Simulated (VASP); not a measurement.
An input for Quantum ESPRESSO's pw.x (written as the equivalent of a VASP run, and not itself run):

```
&CONTROL
  calculation = 'scf'
  pseudo_dir = './pseudo'
  outdir = './out'
  tprnfor = .true.
  tstress = .true.
/
&SYSTEM
  ibrav = 0
  nat = 2
  ntyp = 2
  ecutwfc = 68
  occupations = 'smearing'
  smearing = 'gaussian'
  degauss = 0.003675
  input_dft = 'pbe'
/
&ELECTRONS
  conv_thr = 7.3e-09
  electron_maxstep = 100
/
ATOMIC_SPECIES
  Ca 40.078 Ca.upf
  S 32.060 S.upf
CELL_PARAMETERS angstrom
     0.0000000    2.8586018    2.8871878
     2.8586018    0.0000000    2.8871878
     2.8586018    2.8586018    0.0000000
ATOMIC_POSITIONS crystal
  Ca   0.0000000  0.0000000  0.0000000
  S    0.5000000  0.5000000  0.5000000
K_POINTS automatic
  8 8 8 0 0 0
```

Task: Write the VASP files for the same calculation (PBE).

Result: Several could match; the one computed here: 
File POSCAR:
```
CaS
1
    0.0000000000     2.8586017692     2.8871877869
    2.8586017692     0.0000000000     2.8871877869
    2.8586017692     2.8586017692     0.0000000000
Ca S
1 1
Direct
  0.0000000000   0.0000000000   0.0000000000
  0.5000000000   0.5000000000   0.5000000000
```

**INCAR**
```
SYSTEM=CaS
PREC=Accurate; ENCUT=480; LREAL=.FALSE.
LASPH=.TRUE.
EDIFF=1E-7; NELM=100; ALGO=Normal
ISMEAR=0; SIGMA=0.05
GGA=PE
ISIF=2
LWAVE=.FALSE.; LCHARG=.FALSE.
```

File KPOINTS:
```
kpoints
0
G
 8 8 8
0 0 0
```

POTCAR, in this order: Ca_sv S (PBE.64 set). Program: vasp_std.

Limits of the translation: the potentials are each code's own (VASP's PAW set, PseudoDojo norm-conserving files in pw.x), so ENCUT and ecutwfc are chosen apart and not converted; conv_thr bounds pw.x's estimated SCF error, while EDIFF bounds the energy change between steps.

The compound is CaS in the rock salt structure. This cell was strained or had an atom moved on purpose.
